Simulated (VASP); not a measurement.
# SrMoS3 (Pm-3m) in VASP: single point with LDA

Aim: the single point of SrMoS3 with LDA.

Everything below comes from runs of VASP 6.6.1. Logs are shortened: lines on timing, memory, paths and dates and some standing lists are left out, and cuts for length are marked.

## (1) The cell of the first run

It takes space group Pm-3m (No. 221, cubic). The conventional cell has a = 4.678 Å, b = 4.678 Å, c = 4.678 Å, α = 90.00°, β = 90.00°, γ = 90.00°. Within 4.4 Å of Sr (site symmetry m-3m) lie 12 S at 3.31 Å and 8 Mo at 4.05 Å. Mo (site symmetry m-3m) has 6 S at 2.34 Å within 3.1 Å. S (site symmetry 4/mmm) has 2 Mo at 2.34 Å within 3.1 Å.

## (2) Single point, LDA

Contents of INCAR:

```
SYSTEM = SrMoS3
  ALGO = Normal
  EDIFF = 1E-7
  ENCUT = 520
  GGA = CA
  ISIF = 2
  ISMEAR = 0
  LASPH = .TRUE.
  LCHARG = .FALSE.
  LREAL = .FALSE.
  LWAVE = .FALSE.
  NBANDS = 29
  NELM = 100
  PREC = Accurate
  SIGMA = 0.08
```

Contents of KPOINTS:

```
k-points
0
G
  6 6 6
  0 0 0
```

Contents of POSCAR:

```
SrMoS3
1.0
    0.0000000000     -4.6783510200      0.0000000000
    0.0000000000      0.0000000000      4.6783510200
   -4.6783510200      0.0000000000      0.0000000000
Sr Mo S
1 1 3
Direct
    0.0000000000      0.0000000000      0.0000000000
    0.5000000000      0.5000000000      0.5000000000
    0.5000000000      0.5000000000      0.0000000000
    0.5000000000      0.0000000000      0.5000000000
    0.0000000000      0.5000000000      0.5000000000
```

Potentials or basis: VASP PAW LDA potentials, release 64 (Sr_sv, Mo_sv, S).

The run is started by

```console
> cat potpaw_LDA.64/Sr_sv/POTCAR potpaw_LDA.64/Mo_sv/POTCAR potpaw_LDA.64/S/POTCAR > POTCAR
> mpirun -np 1 vasp_std > vasp.out
```

OUTCAR:

```text
SYSTEM = SrMoS3
   EDIFF = 1E-7
   ENCUT = 520
   GGA = CA
   ISIF = 2
   ISMEAR = 0
   LASPH = .TRUE.
   LREAL = .FALSE.
   NELM = 100
   PREC = Accurate

 ion  position               nearest neighbor table
   1  0.000  0.000  0.000-   3 3.31   4 3.31   5 3.31   4 3.31   5 3.31   3 3.31   5 3.31   5 3.31
                             3 3.31   4 3.31   4 3.31   3 3.31   2 4.05   2 4.05   2 4.05   2 4.05
   2  0.500  0.500  0.500-   3 2.34   4 2.34   5 2.34   3 2.34   4 2.34   5 2.34   1 4.05   1 4.05
                             1 4.05   1 4.05   1 4.05   1 4.05   1 4.05   1 4.05
   3  0.500  0.500  0.000-   2 2.34   2 2.34   1 3.31   1 3.31   1 3.31   1 3.31
   4  0.500  0.000  0.500-   2 2.34   2 2.34   1 3.31   1 3.31   1 3.31   1 3.31
   5  0.000  0.500  0.500-   2 2.34   2 2.34   1 3.31   1 3.31   1 3.31   1 3.31

  LATTYP: Found a simple cubic cell.
 ALAT       =     4.6783510200

  Lattice vectors:

 A1 = (   0.0000000000,  -4.6783510200,   0.0000000000)
 A2 = (   0.0000000000,   0.0000000000,   4.6783510200)
 A3 = (  -4.6783510200,   0.0000000000,   0.0000000000)

Analysis of symmetry for initial positions (statically):
=====================================================================
 Subroutine PRICEL returns:
 Original cell was already a primitive cell.

 Routine SETGRP: Setting up the symmetry group for a
 simple cubic supercell.

 Subroutine GETGRP returns: Found 48 space group operations
[... 9 lines left out ...]

 Routine SETGRP: Setting up the symmetry group for a
 simple cubic supercell.

 Subroutine GETGRP returns: Found 48 space group operations
[... 11 lines left out ...]
                                     Primitive cell

  volume of cell :     102.3949

  direct lattice vectors                    reciprocal lattice vectors
     0.000000000 -4.678351020  0.000000000     0.000000000 -0.213750528  0.000000000
     0.000000000  0.000000000  4.678351020     0.000000000  0.000000000  0.213750528
    -4.678351020  0.000000000  0.000000000    -0.213750528  0.000000000  0.000000000

  length of vectors
     4.678351020  4.678351020  4.678351020     0.213750528  0.213750528  0.213750528

  position of ions in fractional coordinates (direct lattice)
     0.000000000  0.000000000  0.000000000
     0.500000000  0.500000000  0.500000000
     0.500000000  0.500000000  0.000000000
     0.500000000  0.000000000  0.500000000
     0.000000000  0.500000000  0.500000000

  ion indices of the primitive-cell ions
   primitive index   ion index
                 1           1
                 2           2
                 3           3
                 4           4
                 5           5

----------------------------------------------------------------------------------------

 KPOINTS: k-points

Automatic generation of k-mesh.
 Grid dimensions read from file:
 generate k-points for:    6    6    6

 Generating k-lattice:

  Cartesian coordinates                     Fractional coordinates (reciprocal lattice)
     0.000000000 -0.035625088  0.000000000     0.166666667  0.000000000  0.000000000
     0.000000000  0.000000000  0.035625088     0.000000000  0.166666667  0.000000000
    -0.035625088  0.000000000  0.000000000     0.000000000  0.000000000  0.166666667

  Length of vectors
     0.035625088  0.035625088  0.035625088

  Shift w.r.t. Gamma in fractional coordinates (k-lattice)
     0.000000000  0.000000000  0.000000000

 Subroutine IBZKPT returns following result:
 ===========================================

 Found     20 irreducible k-points:

 Following reciprocal coordinates:
            Coordinates               Weight
  0.000000  0.000000  0.000000      1.000000
  0.166667  0.000000  0.000000      6.000000
  0.333333  0.000000  0.000000      6.000000
  0.500000  0.000000  0.000000      3.000000
  0.166667  0.166667  0.000000     12.000000
  0.333333  0.166667  0.000000     24.000000
[... 12 lines left out ...]
  0.500000  0.500000  0.333333      6.000000
  0.500000  0.500000  0.500000      1.000000
   k-points           NKPTS =     20   k-points in BZ     NKDIM =     20   number of bands    NBANDS=     29
   number of dos      NEDOS =    301   number of ions     NIONS =      5
   total plane-waves  NPLWV =  46656
   dimension x,y,z NGX =    36 NGY =   36 NGZ =   36
   dimension x,y,z NGXF=    72 NGYF=   72 NGZF=   72
   ions per type =               1   1   3
   NGX,Y,Z   is equivalent  to a cutoff of  12.79, 12.79, 12.79 a.u.
   NGXF,Y,Z  is equivalent  to a cutoff of  25.59, 25.59, 25.59 a.u.
 SYSTEM =  SrMoS3
   PREC   = accura    normal or accurate (medium, high low for compatibility)
   ISTART =      0    job   : 0-new  1-cont  2-samecut
   ICHARG =      2    charge: 1-file 2-atom 10-const
   ISPIN  =      1    spin polarized calculation?
   LNONCOLLINEAR =      F non collinear calculations
   LSORBIT =      F    spin-orbit coupling
   LASPH  =      T    aspherical Exc in radial PAW
   ENCUT  =  520.0 eV  38.22 Ry    6.18 a.u.   8.70  8.70  8.70*2*pi/ulx,y,z
   NELM   =    100;   NELMIN=  2; NELMDL= -5     # of ELM steps
   EDIFF  = 0.1E-06   stopping-criterion for ELM
   LREAL  =      F    real-space projection
   EDIFFG = 0.1E-05   stopping-criterion for IOM
   NSW    =      0    number of steps for IOM
   IBRION =     -1    ionic relax: 0-MD 1-quasi-New 2-CG
   NFREE  =      0    steps in history (QN), initial steepest desc. (CG)
   ISIF   =      2    stress and relaxation
   ISYM   =      2    0-nonsym 1-usesym 2-fastsym
   POTIM  = 0.5000    time-step for ionic-motion
   TEBEG  =    0.0;   TEEND  =   0.0 temperature during run
   PSTRESS=    0.0 pullay stress
   NELECT =      42.0000    total number of electrons
   NUPDOWN=      -1.0000    fix difference up-down
   EMIN   =  10.00;   EMAX   =-10.00  energy-range for DOS
   EFERMI =   0.00;   METHOD = LEGACY
   ISMEAR =     0;   SIGMA  =   0.08  broadening in eV -4-tet -1-fermi 0-gaus
   EFERMI_NEDOS =   21; number of points for ismear=-14 and -15
   IALGO  =     38    algorithm
   IMIX   =      4    mixing-type and parameters
     AMIX     =   0.40;   BMIX     =  1.00
     AMIX_MAG =   1.60;   BMIX_MAG =  1.00
  volume/ion in A,a.u.               =      20.48       138.20
  Fermi-wavevector in a.u.,A,eV,Ry     =   1.216368  2.298603 20.130528  1.479552
  Thomas-Fermi vector in A             =   2.351725
   LORBIT       =      0    0 simple, 1 ext, 2 COOP (PROOUT), +10 PAW based schemes
   GGA     = CA    functional components
   LHFCALC =     F    Hartree Fock is set to
   AEXX    =    0.0000 exact exchange contribution
   IVDW    =     0    specifies the selected vdW correction
   LEPSILON=     F    determine dielectric tensor
   LRPA    =     F    only Hartree local field effects (RPA)
 non-spin polarized calculation
 Gauss-broadening in eV      SIGMA  =   0.08
  energy-cutoff  :      520.00
  volume of cell :      102.39
 maximum number of plane-waves:      2800
 NGX is ok and might be reduce to    36
   NGX = 17   NGY = 17   NGZ = 17

 number of electron      41.9999999 magnetization

 Free energy of the ion-electron system (eV)
  ---------------------------------------------------
  ext. energy  EPLUGINS =         0.00000000
  ---------------------------------------------------
  free energy    TOTEN  =       -33.34897021 eV

  energy without entropy =      -33.32688881  energy(sigma->0) =      -33.33792951

 E-fermi :   6.3843     XC(G=0): -10.5360

 val. band max:        6.3766710889   @ k =   0.1667   0.0000   0.0000
 cond. band min:       6.3878323930   @ k =   0.3333   0.1667   0.0000
 fundamental gap:      0.0111613041
 Fermi energy:         6.3843490467

 k-point     1 :       0.0000    0.0000    0.0000
  band No.  band energies     occupation
      1     -55.4427      2.00000
      2     -29.7791      2.00000
      3     -29.7791      2.00000
      4     -29.7791      2.00000
      5     -29.4078      2.00000
      6     -11.4843      2.00000
[... 21 lines left out ...]
     28       8.4828      0.00000
     29       9.9097      0.00000

 k-point     2 :       0.1667    0.0000    0.0000
  band No.  band energies     occupation
      1     -55.4426      2.00000
      2     -29.7820      2.00000
      3     -29.7791      2.00000
      4     -29.7791      2.00000
      5     -29.4072      2.00000
      6     -11.5157      2.00000
[... 21 lines left out ...]
     28       8.9900      0.00000
     29       9.8177      0.00000

 k-point     3 :       0.3333    0.0000    0.0000
  band No.  band energies     occupation
      1     -55.4425      2.00000
      2     -29.7879      2.00000
      3     -29.7789      2.00000
      4     -29.7789      2.00000
      5     -29.4059      2.00000
      6     -11.5760      2.00000
[... 21 lines left out ...]
     28      10.0753      0.00000
     29      10.1104      0.00000

 k-point     4 :       0.5000    0.0000    0.0000
  band No.  band energies     occupation
      1     -55.4425      2.00000
      2     -29.7908      2.00000
      3     -29.7789      2.00000
      4     -29.7789      2.00000
      5     -29.4053      2.00000
      6     -11.6051      2.00000
[... 21 lines left out ...]
     28      10.6914      0.00000
     29      11.0306      0.00000

 k-point     5 :       0.1667    0.1667    0.0000
  band No.  band energies     occupation
      1     -55.4426      2.00000
      2     -29.7821      2.00000
      3     -29.7818      2.00000
      4     -29.7790      2.00000
      5     -29.4067      2.00000
      6     -11.5189      2.00000
[... 21 lines left out ...]
     28       9.4442      0.00000
     29      10.0632      0.00000
[... 382 lines left out ...]
     28      10.9551      0.00000
     29      10.9551      0.00000

 k-point    18 :       0.5000    0.3333    0.3333
  band No.  band energies     occupation
      1     -55.4421      2.00000
      2     -29.7897      2.00000
      3     -29.7869      2.00000
      4     -29.7869      2.00000
      5     -29.4037      2.00000
      6     -11.5458      2.00000
[... 21 lines left out ...]
     28      10.9457      0.00000
     29      10.9578      0.00000

 k-point    19 :       0.5000    0.5000    0.3333
  band No.  band energies     occupation
      1     -55.4421      2.00000
      2     -29.7896      2.00000
      3     -29.7896      2.00000
      4     -29.7868      2.00000
      5     -29.4033      2.00000
      6     -11.5376      2.00000
[... 21 lines left out ...]
     28      10.9170      0.00000
     29      11.1288      0.00000

 k-point    20 :       0.5000    0.5000    0.5000
  band No.  band energies     occupation
      1     -55.4420      2.00000
      2     -29.7895      2.00000
      3     -29.7895      2.00000
      4     -29.7895      2.00000
      5     -29.4029      2.00000
      6     -11.5304      2.00000
[... 21 lines left out ...]
     28      10.9388      0.00000
     29      10.9388      0.00000

------------------------ aborting loop because EDIFF is reached ----------------------------------------

  FORCE on cell =-STRESS in cart. coord.  units (eV):
  Direction    XX          YY          ZZ          XY          YZ          ZX
  --------------------------------------------------------------------------------------
  -------------------------------------------------------------------------------------
  Total       -0.1591254     -0.1591254     -0.1591254     -0.0000000      0.0000000      0.0000000
  in kB       -2.4898418     -2.4898418     -2.4898418     -0.0000000      0.0000000      0.0000000
  external PRESSURE =      -2.4898418 kB  Pullay stress =       0.0000000 kB

 VOLUME and BASIS-vectors are now :
 -----------------------------------------------------------------------------
  energy-cutoff  :      520.00
  volume of cell :      102.39
      direct lattice vectors                 reciprocal lattice vectors
     0.000000000 -4.678351020  0.000000000     0.000000000 -0.213750528  0.000000000
     0.000000000  0.000000000  4.678351020     0.000000000  0.000000000  0.213750528
    -4.678351020  0.000000000  0.000000000    -0.213750528  0.000000000  0.000000000

 POSITION                                       TOTAL-FORCE (eV/Angst)
 -----------------------------------------------------------------------------------
      0.00000      0.00000      0.00000         0.000000      0.000000      0.000000
     -2.33918     -2.33918      2.33918         0.000000      0.000000      0.000000
      0.00000     -2.33918      2.33918         0.000000      0.000000      0.000000
     -2.33918     -2.33918      0.00000         0.000000      0.000000      0.000000
     -2.33918      0.00000      2.33918         0.000000      0.000000      0.000000
 -----------------------------------------------------------------------------------
    total drift:                               -0.000000     -0.000000      0.000000

  FREE ENERGIE OF THE ION-ELECTRON SYSTEM (eV)
  ---------------------------------------------------
  free  energy   TOTEN  =       -33.3489702059 eV

  energy  without entropy=      -33.3268888090  energy(sigma->0) =      -33.33792951
```

Run time: 38 s. Hardware: 1 thread of Intel Xeon Platinum 8488C (Sapphire Rapids), shared host; peak memory 0.21 GiB.

Results:

| Property | Result |
| --- | --- |
| Free energy | -33.3490 eV |
| Pressure | -0.2 GPa |
| Band gap on the k mesh | zero (bands 21 and 22 overlap by 2.21 eV) |
